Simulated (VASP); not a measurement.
# Ni3Pt with PBEsol: from relaxation to properties

What structure does Ni3Pt take at this level, and what are its properties? The steps: magnetic order: ferromagnetic, magnetic order: antiferromagnetic within the cell, magnetic order: antiferromagnetic, q = (0, 0, 1/2), magnetic order: antiferromagnetic, q = (1/2, 1/2, 1/2), magnetic order: antiferromagnetic, q = (1/2, 1/2, 0), the orders side by side, full relaxation (PBEsol), second relaxation, single point with fields (PBEsol), band structure (PBEsol), total and projected DOS (PBEsol), band structure (PBEsol + SOC), zone-centre phonons (PBEsol) and electric field gradients (PBEsol). Left out of this account: 1 further run (bands with PBEsol: VASP's path bands are not those of the converged potential at this level). The start is a computed cell from the Materials Project.

Main program and level: VASP 6.6.1; PBEsol, spin-polarised from a ferromagnetic start; plane waves and PAW (Ni, Pt), in the first sound run; inputs show where later runs differ.

Report form: the programs' logs are mostly left out.

**1. Starting point**

The structure is cubic, space group Pm-3m (No. 221). The conventional cell has a = 3.625 Å, b = 3.625 Å, c = 3.625 Å, α = 90.00°, β = 90.00°, γ = 90.00°. Ni has 8 Ni at 2.56 Å and 4 Pt at 2.56 Å nearest. Nearest to Pt lie 12 Ni at 2.56 Å. Farther neighbours are not listed.

Coordinates:

```xyz
4
Lattice="3.6246 0.0000 0.0000 0.0000 3.6246 0.0000 0.0000 0.0000 3.6246" Properties=species:S:1:pos:R:3 pbc="T T T"
Ni    1.8123    0.0000    1.8123
Ni    0.0000    1.8123    1.8123
Ni    1.8123    1.8123    0.0000
Pt    0.0000    0.0000    0.0000
```

**2. Magnetic order: ferromagnetic**

The properties of a magnet depend on its order, so a few collinear patterns are compared first on the cell as listed, beginning with all moments parallel. PBEsol restores the gradient expansion of exchange and is tuned for the cells of solids.

INCAR

```
SYSTEM = Ni3Pt
PREC = Accurate
ENCUT = 400
EDIFF = 1E-06
NELM = 100
ISMEAR = 1
SIGMA = 0.2
LREAL = .FALSE.
ALGO = Normal
GGA = PS
NBANDS = 30
ISPIN = 2
MAGMOM = 1 1 1 0
LASPH = .TRUE.
LMAXMIX = 4
LORBIT = 11
LWAVE = .FALSE.
LCHARG = .FALSE.
KPAR = 8
ISIF = 2
```

POSCAR

```
Ni3Pt
1.0
    3.6245667900      0.0000000000      0.0000000000
    0.0000000000      3.6245667900      0.0000000000
    0.0000000000      0.0000000000      3.6245667900
Ni Pt
3 1
Direct
    0.5000000000      0.0000000000      0.5000000000
    0.0000000000      0.5000000000      0.5000000000
    0.5000000000      0.5000000000      0.0000000000
    0.0000000000      0.0000000000      0.0000000000
```

KPOINTS

```
Automatic mesh
0
Gamma
6 6 6
0 0 0
```

Potentials, in the order of the species: Ni and Pt (PBE family, release 64).

Started as:

```
$ mpirun -np 8 vasp_std
```

Run time: 5 s. Hardware: 8 MPI ranks of Intel Xeon 6975P-C (Granite Rapids), shared host; peak memory 1.3 GiB.

The k-mesh is coarse for a metal. The PAW data sets were made with PBE, which is usual practice but a small mismatch for other functionals. At this level the cell is under a tension of 5.3 GPa, so at these settings it is away from equilibrium.

Numbers from this step:

| Item | Value |
| --- | --- |
| electronic steps | 14 |
| electrons | 40 |
| bands | 30 |
| irreducible k points | 20 |
| symmetry operations | 48 |
| free energy (TOTEN) | -25.62 eV |
| energy at zero smearing | -25.62 eV |
| Fermi energy | 9.834 eV |
| pressure | -5.288 GPa |
| moment of the cell, from the last line of the log | 2.467 μB |
| metallic | yes |

Spin moment in the PAW sphere by atom:

| atom | spin moment in the PAW sphere (μB) |
| --- | --- |
| Ni1 | 0.715 |
| Ni2 | 0.715 |
| Ni3 | 0.715 |
| Pt4 | 0.342 |

The run ends ferromagnetic with a largest moment of 0.71 μB, and the mesh shows no gap.

**3. Magnetic order: antiferromagnetic within the cell**

This step: PBEsol, spin-polarised from a ferrimagnetic start; plane waves and PAW (Ni, Pt) (VASP 6.6.1).

Next, a pattern with opposite moments.

INCAR, as its differences from that of step 2:

```diff
@@ -10,5 +10,5 @@
 GGA = PS
-NBANDS = 30
+NBANDS = 29
 ISPIN = 2
-MAGMOM = 1 1 1 0
+MAGMOM = 1 -1 1 0
 LASPH = .TRUE.
```

POSCAR is that of step 2.

KPOINTS is that of step 2.

Started as:

```
$ mpirun -np 8 vasp_std
```

Wall time 7.4 s (8 MPI ranks); peak memory 1.5 GiB.

At this level the cell is under a tension of 5.1 GPa, so at these settings it is away from equilibrium.

Numbers from this step:

| Item | Value |
| --- | --- |
| electronic steps | 17 |
| bands | 29 |
| irreducible k points | 40 |
| symmetry operations | 16 |
| pressure | -5.097 GPa |
| moment of the cell, from the last line of the log | 2.468 μB |

The energy lies -0.0 meV an atom from the first pattern. The run ends ferromagnetic, not as it was started, with a largest moment of 0.72 μB, and the mesh shows no gap.

**4. Magnetic order: antiferromagnetic, q = (0, 0, 1/2)**

This step: PBEsol, spin-polarised from an antiferromagnetic start; plane waves and PAW (Ni, Pt) (VASP 6.6.1).

System of this step: Ni3Pt. The structure is cubic, space group Pm-3m (No. 221). Conventional cell: a = 3.625 Å, b = 3.625 Å, c = 3.625 Å, α = 90.00°, β = 90.00°, γ = 90.00°. Nearest to Ni lie 8 Ni at 2.56 Å and 4 Pt at 2.56 Å. Ni has 8 Ni at 2.56 Å and 4 Pt at 2.56 Å nearest. Nearest to Pt lie 12 Ni at 2.56 Å. Farther neighbours are not listed.

Next, a pattern with opposite moments, which needs a doubled cell; q is given in the reciprocal vectors of the primitive cell.

INCAR, as its differences from that of step 3:

```diff
@@ -10,5 +10,5 @@
 GGA = PS
-NBANDS = 29
+NBANDS = 53
 ISPIN = 2
-MAGMOM = 1 -1 1 0
+MAGMOM = 1 -1 1 -1 1 -1 0 0
 LASPH = .TRUE.
```

POSCAR

```
Ni3Pt
1.0
    3.6245667900      0.0000000000      0.0000000000
    0.0000000000      3.6245667900      0.0000000000
    0.0000000000      0.0000000000      7.2491335800
Ni Pt
6 2
Direct
    0.5000000000      0.0000000000      0.2500000000
    0.5000000000      0.0000000000      0.7500000000
    0.0000000000      0.5000000000      0.2500000000
    0.0000000000      0.5000000000      0.7500000000
    0.5000000000      0.5000000000      0.0000000000
    0.5000000000      0.5000000000      0.5000000000
    0.0000000000      0.0000000000      0.0000000000
    0.0000000000      0.0000000000      0.5000000000
```

KPOINTS

```
Automatic mesh
0
Gamma
6 6 3
0 0 0
```

Started as:

```
$ mpirun -np 8 vasp_std
```

Elapsed: 18 s, on 8 MPI ranks; peak memory 2.2 GiB; 1.8 min of CPU time.

At this level the cell is under a tension of 7.1 GPa, so at these settings it is away from equilibrium.

This step gave:

| Property | Result |
| --- | --- |
| electronic steps | 20 |
| electrons | 80 |
| bands | 53 |
| irreducible k points | 20 |
| symmetry operations | 8 |
| free energy (TOTEN) | -51.0588 eV |
| energy at zero smearing | -51.0513 eV |
| Fermi energy | 9.761 eV |
| pressure | -7.092 GPa |

Spin moment in the PAW sphere by atom:

| atom | spin moment in the PAW sphere (μB) |
| --- | --- |
| Ni1 | 0.234 |
| Ni2 | -0.234 |
| Ni3 | 0.234 |
| Ni4 | -0.234 |
| Ni5 | -0.001 |
| Ni6 | 0.001 |
| Pt7 | 0.000 |
| Pt8 | 0.000 |

The energy lies +23.3 meV an atom from the first pattern. The run ends antiferromagnetic with a largest moment of 0.23 μB, and the mesh shows no gap.

**5. Magnetic order: antiferromagnetic, q = (1/2, 1/2, 1/2)**

INCAR is that of step 4.

POSCAR

```
Ni3Pt
1.0
    7.2491335800      0.0000000000      0.0000000000
    3.6245667900      3.6245667900      0.0000000000
    3.6245667900      0.0000000000      3.6245667900
Ni Pt
6 2
Direct
    0.0000000000      0.0000000000      0.5000000000
    0.5000000000      0.0000000000      0.5000000000
    0.5000000000      0.5000000000      0.5000000000
    0.0000000000      0.5000000000      0.5000000000
    0.0000000000      0.5000000000      0.0000000000
    0.5000000000      0.5000000000      0.0000000000
    0.0000000000      0.0000000000      0.0000000000
    0.5000000000      0.0000000000      0.0000000000
```

KPOINTS

```
Automatic mesh
0
Gamma
6 6 6
0 0 0
```

Started as:

```
$ mpirun -np 8 vasp_std
```

Run time: 39 s. Hardware: 8 MPI ranks; peak memory 3.1 GiB; 4.1 min of CPU time.

At this level the cell is under a tension of 7.0 GPa, so at these settings it is away from equilibrium.

This step gave:

| Item | Value |
| --- | --- |
| electronic steps | 19 |
| irreducible k points | 32 |
| symmetry operations | 12 |
| free energy (TOTEN) | -51.0915 eV |
| energy at zero smearing | -51.0876 eV |
| Fermi energy | 9.747 eV |
| pressure | -7.037 GPa |

Spin moment in the PAW sphere by atom:

| atom | spin moment in the PAW sphere (μB) |
| --- | --- |
| Ni1 | 0.233 |
| Ni2 | -0.233 |
| Ni3 | 0.233 |
| Ni4 | -0.233 |
| Ni5 | 0.233 |
| Ni6 | -0.233 |
| Pt7 | 0.000 |
| Pt8 | 0.000 |

The energy lies +18.7 meV an atom from the first pattern. The run ends antiferromagnetic with a largest moment of 0.23 μB, and the mesh shows no gap.

**6. Magnetic order: antiferromagnetic, q = (1/2, 1/2, 0)**

INCAR is that of step 5.

POSCAR

```
Ni3Pt
1.0
    7.2491335800      0.0000000000      0.0000000000
    3.6245667900      3.6245667900      0.0000000000
    0.0000000000      0.0000000000      3.6245667900
Ni Pt
6 2
Direct
    0.2500000000      0.0000000000      0.5000000000
    0.7500000000      0.0000000000      0.5000000000
    0.7500000000      0.5000000000      0.5000000000
    0.2500000000      0.5000000000      0.5000000000
    0.0000000000      0.5000000000      0.0000000000
    0.5000000000      0.5000000000      0.0000000000
    0.0000000000      0.0000000000      0.0000000000
    0.5000000000      0.0000000000      0.0000000000
```

KPOINTS is that of step 5.

Started as:

```
$ mpirun -np 8 vasp_std
```

Run time: 55 s. Hardware: 8 MPI ranks; peak memory 3.8 GiB; 5.9 min of CPU time.

At this level the cell is under a tension of 7.2 GPa, so at these settings it is away from equilibrium.

This step gave:

```yaml
electronic_steps: 23
irreducible_k_points: 64
symmetry_operations: 4
free_energy_toten: -51.0425 eV
energy_at_zero_smearing: -51.0296 eV
fermi_energy: 9.741 eV
pressure: -7.157 GPa
```

Spin moment in the PAW sphere by atom:

| atom | spin moment in the PAW sphere (μB) |
| --- | --- |
| Ni1 | 0.0010 |
| Ni2 | -0.0010 |
| Ni3 | 0.0010 |
| Ni4 | -0.0010 |
| Ni5 | 0.0000 |
| Ni6 | 0.0000 |
| Pt7 | 0.0000 |
| Pt8 | 0.0000 |

The energy lies +26.0 meV an atom from the first pattern. The moments fall under 0.1 μB, and the mesh shows no gap.

**7. The orders side by side**

This step: collinear orders at PBEsol; plane waves and PAW (VASP 6.6.1).

This step runs nothing: it gathers the runs above.

Patterns, by row:

| start | atoms | energy less that of the first (meV/atom) | largest site moment (μB) | end state |
| --- | --- | --- | --- | --- |
| ferromagnetic | 4 | 0 | 0.71 | ferromagnetic |
| antiferromagnetic within the cell | 4 | 0 | 0.72 | ferromagnetic |
| antiferromagnetic, q = (0, 0, 1/2) | 8 | 23.3 | 0.23 | antiferromagnetic |
| antiferromagnetic, q = (1/2, 1/2, 1/2) | 8 | 18.7 | 0.23 | antiferromagnetic |
| antiferromagnetic, q = (1/2, 1/2, 0) | 8 | 26 | 0 | non-magnetic |

The session goes on in the lowest magnetic state found: ferromagnetic. The next one lies 18.7 meV an atom higher.

**8. Full relaxation (PBEsol)**

This step: PBEsol, spin-polarised from a ferromagnetic start; plane waves and PAW (Ni, Pt) (VASP 6.6.1).

System of this step: Ni3Pt. Symmetry: Pm-3m, No. 221, cubic system. Conventional cell: a = 3.625 Å, b = 3.625 Å, c = 3.625 Å, α = 90.00°, β = 90.00°, γ = 90.00°. Ni has 8 Ni at 2.56 Å and 4 Pt at 2.56 Å nearest. Pt has 12 Ni at 2.56 Å nearest. Farther neighbours are not listed.

Properties are meant for the cell that this level of theory prefers, so cell and atoms are relaxed first (ISIF = 3) until forces and stress are small; EDIFFG sets the threshold.

INCAR, as its differences from that of step 6:

```diff
@@ -10,5 +10,5 @@
 GGA = PS
-NBANDS = 53
+NBANDS = 30
 ISPIN = 2
-MAGMOM = 1 -1 1 -1 1 -1 0 0
+MAGMOM = 0.71 0.71 0.71 0.34
 LASPH = .TRUE.
@@ -19,2 +19,5 @@
 KPAR = 8
-ISIF = 2
+IBRION = 2
+NSW = 60
+ISIF = 3
+EDIFFG = -0.01
```

POSCAR

```
Ni3Pt
1.0
    3.6245667900      0.0000000000      0.0000000000
    0.0000000000      3.6245667900      0.0000000000
    0.0000000000      0.0000000000      3.6245667900
Ni Pt
3 1
Direct
    0.5000000000      0.0000000000      0.5000000000
    0.0000000000      0.5000000000      0.5000000000
    0.5000000000      0.5000000000      0.0000000000
    0.0000000000      0.0000000000      0.0000000000
```

KPOINTS is that of step 6.

Started as:

```
$ mpirun -np 8 vasp_std
```

Wall time 13 s (8 MPI ranks); peak memory 1.4 GiB; 81 s of CPU time.

The magnetic order is the lowest of the few collinear ones that converged above; longer or canted patterns were not tried. The run keeps the 48 symmetry operations of its start, so it cannot find a distortion of lower symmetry.

Relaxation path:

| step | energy less that of the first step (eV) | largest force (eV/Å) | pressure (GPa) | volume (Å³) |
| --- | --- | --- | --- | --- |
| 1 | 0.0000 | 0.0000 | -5.29 | 47.62 |
| 2 | 0.0249 | 0.0000 | 8.97 | 44.96 |
| 3 | -0.0175 | 0.0000 | 0.03 | 46.55 |

| conventional cell, symmetrised | before | after | change |
| --- | --- | --- | --- |
| a (Å) | 3.625 | 3.597 | -0.8 % |
| b (Å) | 3.625 | 3.597 | -0.8 % |
| c (Å) | 3.625 | 3.597 | -0.8 % |
| volume (Å³/atom) | 11.90 | 11.64 | -2.2 % |

Final coordinates:

```cif
data_structure
_symmetry_space_group_name_H-M 'P 1'
_symmetry_Int_Tables_number 1
_cell_length_a 3.5973
_cell_length_b 3.5973
_cell_length_c 3.5973
_cell_angle_alpha 90.000
_cell_angle_beta 90.000
_cell_angle_gamma 90.000
_cell_volume 46.55
loop_
_atom_site_label
_atom_site_type_symbol
_atom_site_fract_x
_atom_site_fract_y
_atom_site_fract_z
_atom_site_occupancy
Ni1 Ni 0.50000 0.00000 0.50000 1
Ni2 Ni 0.00000 0.50000 0.50000 1
Ni3 Ni 0.50000 0.50000 0.00000 1
Pt4 Pt 0.00000 0.00000 0.00000 1
```

Numbers from this step:

* electrons: 40
* bands: 30
* irreducible k points: 20
* symmetry operations: 48
* free energy (TOTEN): -25.64 eV
* energy at zero smearing: -25.64 eV
* Fermi energy: 10.19 eV
* pressure: 0.03039 GPa
* moment of the cell, from the last line of the log: 2.339 μB
* SCF cycles over all ionic steps: 36

Spin moment in the PAW sphere by atom:

| atom | spin moment in the PAW sphere (μB) |
| --- | --- |
| Ni1 | 0.675 |
| Ni2 | 0.675 |
| Ni3 | 0.675 |
| Pt4 | 0.329 |

It ends with forces that vanish by symmetry and a pressure of 0.03 GPa.

**9. Second relaxation**

A relaxation keeps the plane waves of the cell it began with, so it is repeated from the new cell, on a basis made for it.

INCAR is that of step 8.

POSCAR

```
Ni3Pt
1.0
    3.5973212281      0.0000000000      0.0000000000
    0.0000000000      3.5973212281      0.0000000000
    0.0000000000      0.0000000000      3.5973212281
Ni Pt
3 1
Direct
    0.5000000000      0.0000000000      0.5000000000
    0.0000000000      0.5000000000      0.5000000000
    0.5000000000      0.5000000000      0.0000000000
    0.0000000000      0.0000000000      0.0000000000
```

KPOINTS is that of step 8.

Started as:

```
$ mpirun -np 8 vasp_std
```

Run time: 5.6 s. Hardware: 8 MPI ranks; peak memory 1.3 GiB.

Little changed from the start: no atom moved by 0.005 Å and no cell edge by 0.1 %.

Numbers from this step:

```yaml
energy_at_zero_smearing: -25.63 eV
pressure: -0.006224 GPa
moment_of_the_cell_from_the_last_line_of_the_log: 2.340 μB
scf_cycles_over_all_ionic_steps: 15
```

It ends with forces that vanish by symmetry and a pressure of -0.01 GPa. The volume moved by under 0.01 %: the run met its threshold at the first step.

**10. Single point with fields (PBEsol)**

A single point on the relaxed cell gives a clean self-consistent state, with density, ELF and potential written out.

INCAR, as its differences from that of step 9:

```diff
@@ -17,7 +17,5 @@
 LWAVE = .FALSE.
-LCHARG = .FALSE.
-KPAR = 8
-IBRION = 2
-NSW = 60
-ISIF = 3
-EDIFFG = -0.01
+LCHARG = .TRUE.
+ISIF = 2
+LELF = .TRUE.
+LVHAR = .TRUE.
```

POSCAR is that of step 9.

KPOINTS is that of step 9.

Started as:

```
$ mpirun -np 8 vasp_std
```

Elapsed: 5.4 s, on 8 MPI ranks; peak memory 0.85 GiB; 31 s of CPU time.

With spin, VASP writes an ELF for each channel.

This step gave:

- electronic steps: 14
- bands: 32
- pressure: -0.2503 GPa
- moment of the cell, from the last line of the log: 2.339 μB

Valence electrons inside each PAW sphere by angular momentum. Sphere charges, by row:

| atom | s (e) | p (e) | d (e) | tot (e) |
| --- | --- | --- | --- | --- |
| Ni1 | 0.483 | 0.518 | 8.323 | 9.324 |
| Ni2 | 0.483 | 0.518 | 8.323 | 9.324 |
| Ni3 | 0.483 | 0.518 | 8.323 | 9.324 |
| Pt4 | 0.753 | 0.702 | 8.07 | 9.525 |

Spin density in the ac plane at fractional y = 0.000, with atoms of Ni and Pt within 0.2 Å of it.

Ten even steps from '_' (0.0 e/Å³) to '@' (1.3 e/Å³), each cell a mean:
```
....______________________..
____________________________
____________________________
____________________________
__________..::::::__________
__________::++**++::________
__________--##@@**::________
__________::**##++::________
__________..::--::..________
____________________________
____________________________
____________________________
....______________________..
....______________________..
```
Columns run along a (3.6 Å), rows up along c (3.6 Å). Atoms in or near the plane, at fractional coordinates: Ni at (0.50, 0.50), Pt at (0.00, 0.00).

Electrostatic potential energy in the ac plane at fractional y = 0.000, with atoms of Ni and Pt within 0.2 Å of it. With pseudopotentials it is smooth inside the atoms' cores, unlike the true potential.

Values in eV, 14 rows by 14 columns, each cell a mean:
```
-70 -65 -52 -29  -7   1   2   3   2   0 -12 -35 -55 -66
-59 -53 -40 -20  -4   0   1   2   1   0  -6 -25 -43 -55
-39 -34 -22  -8  -2  -1  -2  -2  -2  -1  -2 -11 -25 -35
-14 -11  -5  -2  -3  -7 -12 -14 -11  -6  -3  -2  -6 -12
  0   0   0  -2  -8 -22 -40 -48 -36 -18  -6  -1   0   0
  2   2   1  -3 -15 -43 -67 -73 -64 -36 -11  -2   1   2
  3   2   1  -4 -20 -56 -73 -73 -73 -48 -14  -2   2   3
  2   2   1  -3 -17 -47 -69 -73 -67 -40 -12  -2   1   2
  0   1   0  -2 -10 -25 -47 -56 -43 -22  -7  -1   0   1
 -9  -7  -3  -2  -4 -10 -17 -20 -15  -8  -3  -2  -4  -7
-33 -28 -17  -6  -2  -2  -3  -4  -3  -2  -2  -8 -20 -29
-56 -51 -37 -17  -3   0   1   1   1   0  -5 -22 -40 -52
-68 -63 -51 -28  -7   1   2   2   2   0 -11 -34 -53 -65
-73 -68 -56 -33  -9   0   2   3   2   0 -14 -39 -59 -70
```
Columns run along a (3.6 Å; values clipped at the 3rd and 97th percentile), rows up along c (3.6 Å). Atoms in or near the plane, at fractional coordinates: Ni at (0.50, 0.50), Pt at (0.00, 0.00).

ELF of up spins in the ac plane at fractional y = 0.000, with atoms of Ni and Pt within 0.2 Å of it. It is the smooth field of the valence electrons, not physical close to the nuclei.

Ten even steps from '0' (0.00) to '9' (0.37), each cell a mean:
```
00389765679720
12699755679952
67997655568997
99986554556899
77765321245677
66554100025566
55554100014555
66554100025556
77765311135677
99876544456799
88997655568998
23698755579963
00389765679720
40289765679610
```
Columns run along a (3.6 Å), rows up along c (3.6 Å). Atoms in or near the plane, at fractional coordinates: Ni at (0.50, 0.50), Pt at (0.00, 0.00).

In this run the pressure is -0.25 GPa, small enough to go on.

(Continued in part 2 of 2.)

[Lines on the potential files, build, host, timing and source positions are cut from VASP's logs without a mark.]

[Logs are printed without paths, hosts, clocks, repeated set-up lines and the standing remarks that a program may print on its own settings, such as how far it seeks lower states.]

[Hosts, paths, dates, database ids (printed as entryN), source tags and the programs' standing remarks are cut or masked in the printed files.]

[A measured line is paired with the nearest computed mode of its activity, which favours agreement.]

[In band tables of VASP the shares of atoms and orbitals are scaled to a sum of 1 inside the atoms' spheres.]
